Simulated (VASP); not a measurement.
# DySb (F-43m) in VASP: notebook

DySb is run at these levels: PBEsol; tasks: single point.

All numbers are computed with VASP 6.6.1; they aren't measurements. Logs are shortened: lines on timing, memory, paths and dates and some standing lists are left out, and cuts for length are marked.

## Step 1: The cell of the first run

Symmetry: F-43m, No. 216, cubic system. The conventional cell has a = 6.756 Å, b = 6.756 Å, c = 6.756 Å, α = 90.00°, β = 90.00°, γ = 90.00°. Dy (site symmetry -43m) has 4 Sb at 2.93 Å within 3.9 Å. Sb (site symmetry -43m) has 4 Dy at 2.93 Å within 3.9 Å.

## Step 2: Single point, PBEsol, collinear spin, ferromagnetic start

INCAR

```
PREC = Accurate
ENCUT = 520
EDIFF = 1E-6
ISMEAR = 0
SIGMA = 0.05
LREAL = False
LASPH = True
NELM = 150
ALGO = Normal
ISIF = 2
LWAVE = False
LCHARG = True
ISPIN = 2
MAGMOM = 5 0
LORBIT = 11
LMAXMIX = 6
GGA = PS
LELF = True
LVHAR = True
NBANDS = 24
```

KPOINTS

```
Automatic mesh
0
Gamma
  8 8 8
```

POSCAR

```
DySb
1.0
    0.0000000000      3.3778223909      3.3778223909
    3.3778223909      0.0000000000      3.3778223909
    3.3778223909      3.3778223909      0.0000000000
Dy Sb
1 1
Direct
    0.0000000000      0.0000000000      0.0000000000
    0.2500000000      0.2500000000      0.2500000000
```

Potentials or basis: VASP PAW PBE potentials, release 64 (Dy, Sb).

Run with:

```console
$ cat potpaw_PBE.64/Dy/POTCAR potpaw_PBE.64/Sb/POTCAR > POTCAR
$ mpirun -np 1 vasp_std > vasp.out
```

OUTCAR:

```text
PREC = Accurate
   ENCUT = 520
   EDIFF = 1E-6
   ISMEAR = 0
   LREAL = False
   LASPH = True
   NELM = 150
   ISIF = 2
   ISPIN = 2
   LORBIT = 11
   GGA = PS

 ion  position               nearest neighbor table
   1  0.000  0.000  0.000-   2 2.93   2 2.93   2 2.93   2 2.93
   2  0.250  0.250  0.250-   1 2.93   1 2.93   1 2.93   1 2.93

  LATTYP: Found a face centered cubic cell.
 ALAT       =     6.7556447818

  Lattice vectors:

 A1 = (   0.0000000000,   3.3778223909,   3.3778223909)
 A2 = (   3.3778223909,   0.0000000000,   3.3778223909)
 A3 = (   3.3778223909,   3.3778223909,   0.0000000000)

Analysis of symmetry for initial positions (statically):
=====================================================================
 Subroutine PRICEL returns:
 Original cell was already a primitive cell.

 Routine SETGRP: Setting up the symmetry group for a
 face centered cubic supercell.

 Subroutine GETGRP returns: Found 24 space group operations
 (whereof 24 operations were pure point group operations)
 out of a pool of 48 trial point group operations.

The static configuration has the point symmetry T_d .

Analysis of symmetry for dynamics (positions and initial velocities):
=====================================================================
 Subroutine PRICEL returns:
 Original cell was already a primitive cell.

 Routine SETGRP: Setting up the symmetry group for a
 face centered cubic supercell.

 Subroutine GETGRP returns: Found 24 space group operations
 (whereof 24 operations were pure point group operations)
 out of a pool of 48 trial point group operations.

The dynamic configuration has the point symmetry T_d .

Analysis of structural, dynamic, and magnetic symmetry:
=====================================================================
 Subroutine PRICEL returns:
 Original cell was already a primitive cell.

 Routine SETGRP: Setting up the symmetry group for a
 face centered cubic supercell.

 Subroutine GETGRP returns: Found 24 space group operations
 (whereof 24 operations were pure point group operations)
 out of a pool of 48 trial point group operations.

The overall configuration has the point symmetry T_d .

 Subroutine INISYM returns: Found 24 space group operations
 (whereof 24 operations are pure point group operations),
 and found     1 'primitive' translations

----------------------------------------------------------------------------------------

                                     Primitive cell

  volume of cell :      77.0798

  direct lattice vectors                    reciprocal lattice vectors
     0.000000000  3.377822391  3.377822391    -0.148024361  0.148024361  0.148024361
     3.377822391  0.000000000  3.377822391     0.148024361 -0.148024361  0.148024361
     3.377822391  3.377822391  0.000000000     0.148024361  0.148024361 -0.148024361

  length of vectors
     4.776962236  4.776962236  4.776962236     0.256385714  0.256385714  0.256385714

  position of ions in fractional coordinates (direct lattice)
     0.000000000  0.000000000  0.000000000
     0.250000000  0.250000000  0.250000000

  ion indices of the primitive-cell ions
   primitive index   ion index
                 1           1
                 2           2

----------------------------------------------------------------------------------------

 KPOINTS: Automatic mesh

Automatic generation of k-mesh.
 Grid dimensions read from file:
 generate k-points for:    8    8    8

 Generating k-lattice:

  Cartesian coordinates                     Fractional coordinates (reciprocal lattice)
    -0.018503045  0.018503045  0.018503045     0.125000000  0.000000000  0.000000000
     0.018503045 -0.018503045  0.018503045     0.000000000  0.125000000  0.000000000
     0.018503045  0.018503045 -0.018503045     0.000000000  0.000000000  0.125000000

  Length of vectors
     0.032048214  0.032048214  0.032048214

  Shift w.r.t. Gamma in fractional coordinates (k-lattice)
     0.000000000  0.000000000  0.000000000

 Subroutine IBZKPT returns following result:
 ===========================================

 Found     29 irreducible k-points:

 Following reciprocal coordinates:
            Coordinates               Weight
  0.000000  0.000000  0.000000      1.000000
  0.125000  0.000000  0.000000      8.000000
  0.250000  0.000000  0.000000      8.000000
  0.375000  0.000000  0.000000      8.000000
  0.500000  0.000000  0.000000      4.000000
  0.125000  0.125000  0.000000      6.000000
[... 16 lines left out ...]
  0.500000  0.250000  0.125000     48.000000
 -0.375000  0.250000  0.125000     24.000000
 [... further k-points ...]
   k-points           NKPTS =     29   k-points in BZ     NKDIM =     29   number of bands    NBANDS=     24
   number of dos      NEDOS =    301   number of ions     NIONS =      2
   total plane-waves  NPLWV =  46656
   dimension x,y,z NGX =    36 NGY =   36 NGZ =   36
   dimension x,y,z NGXF=    72 NGYF=   72 NGZF=   72
   ions per type =               1   1
   NGX,Y,Z   is equivalent  to a cutoff of  12.53, 12.53, 12.53 a.u.
   NGXF,Y,Z  is equivalent  to a cutoff of  25.06, 25.06, 25.06 a.u.
 SYSTEM =  unknown system
   PREC   = accura    normal or accurate (medium, high low for compatibility)
   ISTART =      0    job   : 0-new  1-cont  2-samecut
   ICHARG =      2    charge: 1-file 2-atom 10-const
   ISPIN  =      2    spin polarized calculation?
   LNONCOLLINEAR =      F non collinear calculations
   LSORBIT =      F    spin-orbit coupling
   LASPH  =      T    aspherical Exc in radial PAW
   ENCUT  =  520.0 eV  38.22 Ry    6.18 a.u.   8.88  8.88  8.88*2*pi/ulx,y,z
   NELM   =    150;   NELMIN=  2; NELMDL= -5     # of ELM steps
   EDIFF  = 0.1E-05   stopping-criterion for ELM
   LREAL  =      F    real-space projection
   EDIFFG = 0.1E-04   stopping-criterion for IOM
   NSW    =      0    number of steps for IOM
   IBRION =     -1    ionic relax: 0-MD 1-quasi-New 2-CG
   NFREE  =      0    steps in history (QN), initial steepest desc. (CG)
   ISIF   =      2    stress and relaxation
   ISYM   =      2    0-nonsym 1-usesym 2-fastsym
   POTIM  = 0.5000    time-step for ionic-motion
   TEBEG  =    0.0;   TEEND  =   0.0 temperature during run
   PSTRESS=    0.0 pullay stress
   NELECT =      25.0000    total number of electrons
   NUPDOWN=      -1.0000    fix difference up-down
[... 12 lines left out ...]
   GGA     = PS    functional components
   LHFCALC =     F    Hartree Fock is set to
   AEXX    =    0.0000 exact exchange contribution
   IVDW    =     0    specifies the selected vdW correction
   LEPSILON=     F    determine dielectric tensor
   LRPA    =     F    only Hartree local field effects (RPA)
 spin polarized calculation
 Gauss-broadening in eV      SIGMA  =   0.05
  energy-cutoff  :      520.00
  volume of cell :       77.08
 maximum number of plane-waves:      2120
   NGX = 17   NGY = 17   NGZ = 17

 number of electron      24.9999989 magnetization       4.9998202

 Free energy of the ion-electron system (eV)
  ---------------------------------------------------
  ext. energy  EPLUGINS =         0.00000000
  ---------------------------------------------------
  free energy    TOTEN  =       -13.38779965 eV

  energy without entropy =      -13.36440425  energy(sigma->0) =      -13.37610195

 E-fermi :   2.0898     XC(G=0):  -8.7149

 val. band max:        2.0868762562   @ k =   0.5000   0.5000   0.0000
 cond. band min:       2.0910424097   @ k =  -0.2500   0.3750   0.1250
 fundamental gap:      0.0041661534
 Fermi energy:         2.0897509659

 spin component 1

 k-point     1 :       0.0000    0.0000    0.0000
  band No.  band energies     occupation
      1     -44.9255      1.00000
      2     -20.6824      1.00000
      3     -20.6824      1.00000
      4     -20.6824      1.00000
      5      -6.5083      1.00000
      6      -1.5997      1.00000
[... 16 lines left out ...]
     23       9.8262      0.00000
     24       9.8262      0.00000

 k-point     2 :       0.1250    0.0000    0.0000
  band No.  band energies     occupation
      1     -44.9253      1.00000
      2     -20.6902      1.00000
      3     -20.6835      1.00000
      4     -20.6835      1.00000
      5      -6.4146      1.00000
      6      -1.6033      1.00000
[... 16 lines left out ...]
     23       9.7131      0.00000
     24       9.7131      0.00000

 k-point     3 :       0.2500    0.0000    0.0000
  band No.  band energies     occupation
      1     -44.9249      1.00000
      2     -20.7090      1.00000
      3     -20.6863      1.00000
      4     -20.6863      1.00000
      5      -6.1777      1.00000
      6      -1.6113      1.00000
[... 16 lines left out ...]
     23      10.2346      0.00000
     24      10.2346      0.00000
[... 514 lines left out ...]
 k-point    23 :       0.5000    0.2500    0.1250
  band No.  band energies     occupation
      1     -44.9242      1.00000
      2     -20.7265      1.00000
      3     -20.7000      1.00000
      4     -20.6925      1.00000
      5      -5.7822      1.00000
      6      -1.6246      1.00000
[... 16 lines left out ...]
     23      10.6209      0.00000
     24      11.7106      0.00000

 k-point    24 :      -0.3750    0.2500    0.1250
  band No.  band energies     occupation
      1     -44.9241      1.00000
      2     -20.7312      1.00000
      3     -20.7017      1.00000
      4     -20.6940      1.00000
      5      -5.6912      1.00000
      6      -1.6277      1.00000
[... 16 lines left out ...]
     23      10.7714      0.00000
     24      11.9203      0.00000

 [... further k-points ...]

 spin component 2

 k-point     1 :       0.0000    0.0000    0.0000
  band No.  band energies     occupation
      1     -42.8230      1.00000
      2     -19.1753      1.00000
      3     -19.1752      1.00000
      4     -19.1752      1.00000
      5      -6.3735      1.00000
      6       1.2660      1.00000
[... 16 lines left out ...]
     23      10.2735      0.00000
     24      10.2735      0.00000

 k-point     2 :       0.1250    0.0000    0.0000
  band No.  band energies     occupation
      1     -42.8228      1.00000
      2     -19.1855      1.00000
      3     -19.1767      1.00000
      4     -19.1767      1.00000
      5      -6.2772      1.00000
      6       0.9946      1.00000
[... 16 lines left out ...]
     23      10.0802      0.00000
     24      10.0802      0.00000

 k-point     3 :       0.2500    0.0000    0.0000
  band No.  band energies     occupation
      1     -42.8223      1.00000
      2     -19.2101      1.00000
      3     -19.1802      1.00000
      4     -19.1801      1.00000
      5      -6.0345      1.00000
      6       0.5093      1.00000
[... 16 lines left out ...]
     23      10.5447      0.00000
     24      10.5447      0.00000
[... 514 lines left out ...]
 k-point    23 :       0.5000    0.2500    0.1250
  band No.  band energies     occupation
      1     -42.8214      1.00000
      2     -19.2331      1.00000
      3     -19.1977      1.00000
      4     -19.1881      1.00000
      5      -5.6311      1.00000
      6       0.2506      1.00000
[... 16 lines left out ...]
     23      11.0542      0.00000
     24      11.9970      0.00000

 k-point    24 :      -0.3750    0.2500    0.1250
  band No.  band energies     occupation
      1     -42.8212      1.00000
      2     -19.2392      1.00000
      3     -19.2000      1.00000
      4     -19.1900      1.00000
      5      -5.5390      1.00000
      6       0.2828      1.00000
[... 16 lines left out ...]
     23      11.1972      0.00000
     24      12.1884      0.00000

 [... further k-points ...]
[... 5 lines left out ...]
  --------------------------------------------------------------------------------------
  -------------------------------------------------------------------------------------
  Total        1.2265615      1.2265615      1.2265615      0.0000000      0.0000000      0.0000000
  in kB       25.4952613     25.4952613     25.4952613      0.0000000      0.0000000      0.0000000
  external PRESSURE =      25.4952613 kB  Pullay stress =       0.0000000 kB

 VOLUME and BASIS-vectors are now :
 -----------------------------------------------------------------------------
  energy-cutoff  :      520.00
  volume of cell :       77.08
      direct lattice vectors                 reciprocal lattice vectors
     0.000000000  3.377822391  3.377822391    -0.148024361  0.148024361  0.148024361
     3.377822391  0.000000000  3.377822391     0.148024361 -0.148024361  0.148024361
     3.377822391  3.377822391  0.000000000     0.148024361  0.148024361 -0.148024361

 POSITION                                       TOTAL-FORCE (eV/Angst)
 -----------------------------------------------------------------------------------
      0.00000      0.00000      0.00000         0.000000     -0.000000     -0.000000
      1.68891      1.68891      1.68891        -0.000000      0.000000      0.000000
 -----------------------------------------------------------------------------------
    total drift:                                0.000000      0.000000      0.000000

  FREE ENERGIE OF THE ION-ELECTRON SYSTEM (eV)
  ---------------------------------------------------
  free  energy   TOTEN  =       -13.3877996509 eV

  energy  without entropy=      -13.3644042543  energy(sigma->0) =      -13.37610195

 total charge

# of ion       s       p       d       f       tot
--------------------------------------------------
    1        2.120   5.826   0.538   9.211  17.695
    2        1.133   1.479   0.006   0.000   2.618
--------------------------------------------------
tot          3.253   7.305   0.544   9.211  20.313

 magnetization (x)

# of ion       s       p       d       f       tot
--------------------------------------------------
    1        0.009  -0.046   0.071   4.684   4.719
    2       -0.003   0.061   0.000   0.000   0.058
--------------------------------------------------
tot          0.006   0.015   0.071   4.684   4.776
```

Run time: 2.4 min. Hardware: 1 thread of Intel Xeon Platinum 8559C (Emerald Rapids), shared host; peak memory 0.29 GiB.

What came out:

```yaml
Free_energy: -13.3878 eV
Pressure: 2.5 GPa
Band_gap_on_the_k_mesh: zero (filled and empty bands overlap)
Net_moment: 5.00 μB per cell
Site_moments: Dy +4.72; Sb +0.06 μB
Valence_electrons_inside_the_program's_atomic_spheres: Dy 17.70; Sb 2.62
```

Caveat: the magnetic or orbital state may not be the lowest; the PAW data sets were made with another functional, which shifts forces and pressure a little; spin-orbit coupling is left out, which moves the levels of the heavy elements; semilocal functionals describe open f shells poorly, which spoils levels, moments and volumes. The state reached can hang on the start; a lower one may exist.

## Step 3: Single point, PBEsol, collinear spin, ferromagnetic start

This run uses another cell than the first one, of 41.27 Å³/atom.

INCAR: that of step 2 with these lines changed.

```diff
@@ -13,3 +13,3 @@
 ISPIN = 2
-MAGMOM = 5 0
+MAGMOM = 5.22 0
 LORBIT = 11
```

KPOINTS is that of step 2.

POSCAR

```
DySb
1.0
    0.0000000000      3.4557957187      3.4557957187
    3.4557957187      0.0000000000      3.4557957187
    3.4557957187      3.4557957187      0.0000000000
Dy Sb
1 1
Direct
    0.0000000000      0.0000000000      0.0000000000
    0.2500000000      0.2500000000      0.2500000000
```

Potentials or basis: VASP PAW PBE potentials, release 64 (Dy, Sb).

Run with:

```console
$ cat potpaw_PBE.64/Dy/POTCAR potpaw_PBE.64/Sb/POTCAR > POTCAR
$ mpirun -np 1 vasp_std > vasp.out
```

It took 2.2 min on 1 thread of Intel Xeon Platinum 8559C (Emerald Rapids), shared host; peak memory 0.31 GiB.

It converged, with:

```yaml
Free_energy: -13.4280 eV
Pressure: -0.1 GPa
Band_gap_on_the_k_mesh: zero (filled and empty bands overlap)
Net_moment: 5.00 μB per cell
Site_moments: Dy +4.70; Sb +0.06 μB
Valence_electrons_inside_the_program's_atomic_spheres: Dy 17.65; Sb 2.58
```

Levels at points of the mesh, in eV from the Fermi level:
Spin up:
| k point | band 11 | band 12 | band 13 | band 14 | band 15 | band 16 | band 17 | band 18 | band 19 | band 20 |
| --- | --- | --- | --- | --- | --- | --- | --- | --- | --- | --- |
| (0.00, 0.00, 0.00) | -3.41 | -2.76 | -0.80 | -0.80 | -0.80 | 2.44 | 2.75 | 2.75 | 6.24 | 6.24 |
| (0.50, 0.00, 0.00) | -3.38 | -2.80 | -2.04 | -0.56 | -0.56 | 2.68 | 3.03 | 3.03 | 4.39 | 4.42 |
| (0.50, 0.50, 0.00) | -3.37 | -2.87 | -2.20 | -0.23 | -0.23 | 1.23 | 2.40 | 3.46 | 3.67 | 3.67 |
Spin down:
| k point | band 7 | band 8 | band 9 | band 10 | band 11 | band 12 | band 13 | band 14 |
| --- | --- | --- | --- | --- | --- | --- | --- | --- |
| (0.00, 0.00, 0.00) | -0.71 | -0.71 | -0.30 | 0.09 | 0.09 | 0.09 | 0.55 | 0.55 |
| (0.50, 0.00, 0.00) | -0.49 | -0.49 | -0.24 | -0.04 | 0.07 | 0.07 | 0.55 | 0.56 |
| (0.50, 0.50, 0.00) | -0.23 | -0.23 | -0.23 | -0.01 | 0.02 | 0.02 | 0.51 | 0.69 |

Caveat: the magnetic or orbital state may not be the lowest; the PAW data sets were made with another functional, which shifts forces and pressure a little; spin-orbit coupling is left out, which moves the levels of the heavy elements; semilocal functionals describe open f shells poorly, which spoils levels, moments and volumes.

## Step 4: Single point, PBEsol, collinear spin, ferromagnetic start (39.21 Å³/atom)

This run uses another cell than the first one, of 39.21 Å³/atom.

INCAR

```
  PREC = Accurate
  ENCUT = 520
  EDIFF = 1E-6
  ISMEAR = 0
  SIGMA = 0.05
  LREAL = F
  LASPH = T
  NELM = 150
  ALGO = Normal
  ISIF = 2
  LWAVE = F
  LCHARG = F
  ISPIN = 2
  MAGMOM = 5.23 0
  LORBIT = 11
  LMAXMIX = 6
  GGA = PS
  NBANDS = 24
```

KPOINTS

```
regular mesh
0
Gamma
  8 8 8
```

POSCAR

```
DySb
1.0
    0.0000000000      3.3971605394      3.3971605394
    3.3971605394      0.0000000000      3.3971605394
    3.3971605394      3.3971605394      0.0000000000
Dy Sb
1 1
Direct
    0.0000000000      0.0000000000      0.0000000000
    0.2500000000      0.2500000000      0.2500000000
```

Run with:

```console
$ cat potpaw_PBE.64/Dy/POTCAR potpaw_PBE.64/Sb/POTCAR > POTCAR
$ mpirun -np 1 vasp_std > vasp.out
```

Run time: 2.4 min. Hardware: 1 thread of Intel Xeon Platinum 8559C (Emerald Rapids), shared host; peak memory 0.3 GiB.

Results (log left out):

- Free energy: -13.4060 eV
- Pressure: 1.8 GPa
- Band gap on the k mesh: zero (filled and empty bands overlap)
- Net moment: 5.00 μB per cell
- Site moments: Dy +4.71; Sb +0.06 μB
- Valence electrons inside the program's atomic spheres: Dy 17.68; Sb 2.61

Levels at points of the mesh, in eV from the Fermi level:
Spin up:
```csv
k point,band 12,band 13,band 14,band 15,band 16,band 17,band 18,band 19
"(0.00, 0.00, 0.00)",-2.78,-0.88,-0.88,-0.88,2.60,2.75,2.75,6.40
"(0.50, 0.00, 0.00)",-2.83,-2.13,-0.63,-0.63,2.72,3.07,3.07,4.52
"(0.50, 0.50, 0.00)",-2.92,-2.30,-0.23,-0.23,1.15,2.45,3.51,3.73
```
Spin down:
| k point | band 8 | band 9 | band 10 | band 11 | band 12 | band 13 |
| --- | --- | --- | --- | --- | --- | --- |
| (0.00, 0.00, 0.00) | -0.79 | -0.31 | 0.09 | 0.09 | 0.09 | 0.54 |
| (0.50, 0.00, 0.00) | -0.55 | -0.25 | -0.05 | 0.07 | 0.07 | 0.55 |
| (0.50, 0.50, 0.00) | -0.24 | -0.23 | 0.00 | 0.02 | 0.02 | 0.50 |

Caveat: the magnetic or orbital state may not be the lowest; the PAW data sets were made with another functional, which shifts forces and pressure a little; spin-orbit coupling is left out, which moves the levels of the heavy elements; semilocal functionals describe open f shells poorly, which spoils levels, moments and volumes. The state reached can hang on the start; a lower one may exist.

## Step 5: The runs side by side

```tsv
cell	gap on the mesh (eV)	pressure (GPa)	moment (μB)
a = 4.777 Å, angles 60.0°, 2 atoms	none	2.5	5.00
a = 4.887 Å, angles 60.0°, 2 atoms	none	-0.1	5.00
a = 4.804 Å, angles 60.0°, 2 atoms	none	1.8	5.00
```

Alike in all rows: task single point; level PBEsol; potentials or basis VASP PAW PBE potentials, release 64 (Dy, Sb); spin collinear, ferromagnetic start; k mesh 8 × 8 × 8; cutoff (eV) 520; smearing gaussian 0.05 eV.

Caveats: the magnetic or orbital state may not be the lowest; the PAW data sets were made with another functional, which shifts forces and pressure a little; spin-orbit coupling is left out, which moves the levels of the heavy elements; semilocal functionals describe open f shells poorly, which spoils levels, moments and volumes.

Total energies depend on the potentials used, so only differences within one code and one set of settings carry meaning.
